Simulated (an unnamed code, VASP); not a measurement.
# PtSe2: VASP beside the unnamed code, part 2 of 2

Aim: how closely do two programs agree when they are given the same cell, functional and k mesh? The cell is taken from a series of runs on this material, whose earlier steps may have relaxed, scaled, displaced or heated it; both programs get it as it stands.

VASP 6.6.1 and the unnamed code.

So far: The structure; VASP: zone-centre phonons, PBE.

## Step 3: unnamed code: zone-centre phonons, PBE

Level of this step: the unnamed code beside VASP: Kohn-Sham DFT, plane waves, PBE (unnamed code).

The unnamed code runs on its PAW soft_1 files.

The same cell, functional and mesh now go to the unnamed code, which takes its cutoff from its data sets.

input.yaml reads:

```yaml
crystal:
  lattice:
    - [3.9355632511, 0.0, 0.0]
    - [-1.9677816256, 3.4082977536, 0.0]
    - [0.0, 0.0, 29.9272]
  atoms:
    - { symbol: Pt, position: [0.0, 0.0, 0.3341441899] }
    - { symbol: Se, position: [0.3333333333, 0.6666666667, 0.3744966084] }
    - { symbol: Se, position: [0.6666666667, 0.3333333333, 0.2937917714] }
  periodic: [true, true, false]
kpoints:
  mp_grid: { grid: [9, 9, 1] }
hamiltonian:
  xc: pbe
  pseudopotentials: { kind: paw, paw: { folder: soft_1 } }
scf:
  occupations: { method: fixed }
output:
  eigenvalues: true
phonons:
  method: dfpt
```

Started as:

```sh
dft run input.yaml --threads 4 --pin off --max-ram 16384MiB --backend cpu --events-out ev --progress --plain --runs-dir out
```

Numbers of over 12 decimals in the logs are rounded to 6 here.

The log of the run:

```text
Warning: crystal.symmetry: narrowed to the stabiliser of the run's FFT grids — unitary ops 12 → 6. A phonons.method: dfpt run fills in the rows of the dynamical matrix that it does not solve by its symmetry operations, which is exact only for operations that map its FFT grids onto themselves: filled in by any other, the frequencies could depend on the order in which like atoms are typed, or, by more than the grids' own error, on where the crystal sits among the grids' points. Excluded: 6 operations. The run can therefore solve more perturbations, solve them on more k-points, or both, and cost more. [rest of the remark cut]
Engine: dft, aarch64-unknown-linux-gnu
Pseudopotentials: kind: paw
Pseudopotential: Pt, paw, valence charge 18, recommended cutoff 420 eV (normal), soft_1/Pt.paw
Pseudopotential: Se, paw, valence charge 16, recommended cutoff 420 eV (normal), soft_1/Se.paw
Functional definition: PBE
  parameter kappa = 0.804
  parameter beta = 0.066725
  exchange = pbe_x(kappa = kappa, mu = beta*pi^2/3)
  correlation = pbe_c(beta = beta)
Crystal: 3 atoms, lattice volume = 401.431 Å³
Basis set: ecut = 420 eV, 7937 PW (Γ), exchange–correlation on 54×54×432 points (8 copies of the dense FFT grid, shifted against one another)
Bands: 30, of which v1, the nominal top of the filled ones, is band 25 counted from 1 (24 counted from 0)
Symmetry: 12 space group operations
k-points: 25 of 81 (irreducible under 2 space group operations, time reversal used)
Non-local potential: Pt, projectors of the file, l = 0: 3, l = 1: 2, l = 2: 2, l = 3: 1
Non-local potential: Se, projectors of the file, l = 0: 2, l = 1: 2, l = 2: 3, l = 3: 1
PAW form: soft (Blöchl's): semilocal exchange-correlation on the pseudo side does not see the compensation charge
PAW one-centre angular grid: Pt, 590 points (default); XC on 64 Gauss nodes
PAW one-centre angular grid: Se, 590 points (default); XC on 64 Gauss nodes
Initial density: superposition of atomic densities (neutral atoms: chi_scale 0, normalization atom)
Initial wavefunctions: pseudopotential atomic-orbital guess
Functional: x = pbe(κ = 0.804, μ = 0.219515), c = pbe(β = 0.066725)
SCF iter   1: F=—  HF=-23464.732570 eV  |F-HF|=—  |Δ(HF+E_count)|=         —  Δρ=3.22e-2  dr2=4.84e0  ethr=3.10e-3  ⟨swp⟩=6.0  Hψ=3019  notcnv=0  defer=74
preconditioner: auto → Resta (q_TF=auto, 1.928 Å⁻¹)  ε∞=1.9  [insulator: Δε(μ)=1.527 eV  Ē_g=8.925 eV  n_scr=48 (ndim 8)  ℏωp=8.7 eV  f_vac=0.795  ε∞_Penn≈1.9  vacuum switching on, ρ_ref=5.8e-3 e/Å³]
SCF iter   2: F=—  HF=-23464.729997 eV  |F-HF|=—  |Δ(HF+E_count)|=   2.57e-3  Δρ=2.31e-2  dr2=4.31e0  ethr=3.10e-3  ⟨swp⟩=4.2  Hψ=2018  notcnv=0  defer=75
SCF iter   3: F=—  HF=-23463.924062 eV  |F-HF|=—  |Δ(HF+E_count)|=   8.06e-1  Δρ=7.50e-3  dr2=9.51e-2  ethr=3.10e-3  ⟨swp⟩=3.1  Hψ=1560  notcnv=0  defer=75
SCF iter   4: F=—  HF=-23463.910524 eV  |F-HF|=—  |Δ(HF+E_count)|=   1.35e-2  Δρ=1.10e-3  dr2=8.23e-3  ethr=1.90e-4  ⟨swp⟩=3.0  Hψ=1429  notcnv=0  defer=75
SCF iter   5: F=—  HF=-23463.908996 eV  |F-HF|=—  |Δ(HF+E_count)|=   1.53e-3  Δρ=2.74e-4  dr2=2.53e-4  ethr=1.65e-5  ⟨swp⟩=3.4  Hψ=1240  notcnv=0  defer=75
SCF iter   6: F=—  HF=-23463.909030 eV  |F-HF|=—  |Δ(HF+E_count)|=   3.39e-5  Δρ=6.64e-5  dr2=3.02e-5  ethr=5.06e-7  ⟨swp⟩=3.8  Hψ=1832  notcnv=0  defer=75
SCF iter   7: F=—  HF=-23463.909016 eV  |F-HF|=—  |Δ(HF+E_count)|=   1.31e-5  Δρ=2.12e-5  dr2=2.63e-6  ethr=6.05e-8  ⟨swp⟩=2.6  Hψ=1359  notcnv=0  defer=75
SCF iter   8: F=—  HF=-23463.909118 eV  |F-HF|=—  |Δ(HF+E_count)|=   1.01e-4  Δρ=3.55e-6  dr2=3.79e-8  ethr=5.26e-9  ⟨swp⟩=3.1  Hψ=1278  notcnv=0  defer=75
SCF iter   9: F=—  HF=-23463.909118 eV  |F-HF|=—  |Δ(HF+E_count)|=   7.34e-8  Δρ=6.83e-7  dr2=2.86e-9  ethr=7.58e-11  ⟨swp⟩=3.8  Hψ=1800  notcnv=0  defer=75
SCF iter  10: F=—  HF=-23463.909118 eV  |F-HF|=—  |Δ(HF+E_count)|=   4.21e-9  Δρ=1.81e-7  dr2=3.00e-10  ethr=5.72e-12  ⟨swp⟩=3.0  Hψ=1283  notcnv=0  defer=75
SCF iter  11: F=-23463.909118 eV  HF=-23463.909118 eV  |F-HF|=1.20e-10  |Δ(HF+E_count)|=  2.55e-11  Δρ=2.63e-8  dr2=2.74e-12  ethr=1.00e-12  ⟨swp⟩=26.7  Hψ=7077  notcnv=0
SCF 1 converged in 11 iterations: F = -23463.909118 eV  dr2 = 2.74e-12
  greatest PAW one-centre occupation: 1.000 electrons in one spin orbital (limit 2), on the Pt atom at site 0 (counted from 0), in its partial waves of l = 0
DFPT response loops at Γ: preconditioner auto → none (the input reference at scf.mixing.eps_inf says where Resta's filter doesn't serve); β = 0.50; Broyden in place of MSR1
SCF converged after 11 iterations
Free energy (F): -23463.909118 eV
Harris-Foulkes:  -23463.909118 eV  (|F-HF|=1.20e-10)
Internal energy: -23463.909118 eV  (E = F + TS)
E sigma→0 (E₀):  -23463.909118 eV
Fermi energy:    -5.621650 eV
--- Per-component energies (eV) ---
  E_band       = -1847.239941
  E_kinetic    = 812.442520
  E_local      = -112586.229655  (includes V_loc(G=0)·N_el)
  E_nonlocal   = -504.249217
  E_hartree    = 55787.609530
  E_xc         = -400.262674
  E_vxc        = -449.055690  (∫ρ·V_xc dr)
  E_paw        = -13744.577930  (= ΣΔE_a)
  E_vpaw       = -695.367432  (= ΣTr[D̂ρ^β])
  E_aug_tail   = 0.000334  (compensation charges beyond the density's cutoff)
  E_ewald      = 47171.357976
  E_smearing   = -0.000000  (= −TS)
  E_closure    = 0.000000  (closes the sum)
  Σ components = -23463.909118   (vs F -23463.909118, Δ=0.00e0)
--- Band table (eV; the first three rows and the last of 25) ---
  k-point 0: bands = [... 21 lower, -6.7374, -6.1600, -6.0626, -6.0626, -3.1319, -3.1319, -1.5407 (-1.5407°), -0.5374, ... 1 higher]
  k-point 1: bands = [... 21 lower, -7.2639, -6.0935, -5.9897, -5.9350, -3.7559, -3.2736, -1.0781 (-1.0781°), -0.2887, ... 1 higher]
  k-point 2: bands = [... 21 lower, -7.7708, -6.3560, -6.2692, -5.6217, -4.5666, -3.4170, -0.4315 (-0.4315°), -0.1659, ... 1 higher]
  k-point 24: bands = [... 21 lower, -8.0325, -7.2108, -7.0422, -5.9677, -4.1291, -3.9737, -0.0638 (-0.0638°), 0.7998, ... 1 higher]
  ° read free of the cell's end (the report's vacuum.weakly_bound_levels)
--- Phonons (Γ-DFPT): 6 representative perturbations + reference, on 25 of 81 k-points (Σ response iterations 25) ---
  ASR residual: 9.676e-5 → 0.000e0 eV/Å²; symmetrization residual: 3.568e-5 eV/Å²
  The last average, over the group as it would stand without the narrowing to the FFT grids, took up to 2.869e-6 eV/Å² of the zone centre's force constants
  ASR residual per site (eV/Å²): 9.68e-5 3.06e-6 1.91e-5
  Γ frequencies (cm⁻¹): 0.00 0.00 0.00 161.25 161.25 181.86 182.54 182.54 212.38
  non-analytic LO–TO correction: not included (Born effective charges unavailable; polar crystals: no LO–TO splitting at Γ)
```

It took 54 s on 4 threads of Arm Neoverse V2, shared host; peak memory 1.5 GiB.

The column dr2 measures how far the density is from self-consistency, as an energy; F and HF (Harris–Foulkes) agree once it is small.

## Step 4: Differences

Known differences besides the potentials themselves: fixed occupations in the unnamed code, narrow Gaussian smearing in VASP; the unnamed code cuts the interaction across the vacuum, VASP repeats the sheet without a dipole correction; the data sets hold 50 valence electrons in the unnamed code (on its PAW soft_1 files) and 22 in VASP; the cutoff is 420 eV in the unnamed code and 500 eV in VASP. Total energies have different zeros and are not compared.

Compared:

```tsv
quantity	unnamed code	VASP	difference
optical mode 1 to 2 (cm⁻¹)	161.2	161.2	+0.03 %
optical mode 3 (cm⁻¹)	181.9	182.1	-0.13 %
optical mode 4 to 5 (cm⁻¹)	182.5	182.9	-0.20 %
optical mode 6 (cm⁻¹)	212.4	212.7	-0.13 %
```

Modes are paired by rising frequency, not by their patterns, so a pair may set unlike modes beside each other; they are those without the splitting of longitudinal modes. Where the cell holds vacuum, a pressure given here is an average over it and none of the material.

## Step 5: Summary of results

```
r.m.s. difference of the optical zone-centre modes, each program's sorted by frequency (zone-centre phonons, PBE) : 0.26 cm⁻¹
```

In words: The r.m.s. difference of the optical zone-centre modes, each program's sorted by frequency is 0.26 cm⁻¹ (zone-centre phonons, PBE). The data sets hold unlike numbers of valence electrons (50 in the unnamed code and 22 in VASP), so part of the differences may come from the potentials. Such differences can come from data sets, numerical settings and the points named under the comparisons, not from the functional's error against experiment.

[Lines on the potential files, build, host, timing and source positions are cut from VASP's logs without a mark.]

[Logs are printed without paths, hosts, clocks, repeated set-up lines and the standing remarks that a program may print on its own settings, such as how far it seeks lower states.]

[Hosts, paths, dates, database ids (printed as entryN), source tags and the programs' standing remarks are cut or masked in the printed files.]

[VASP runs that did not converge can be left out without a line of their own.]
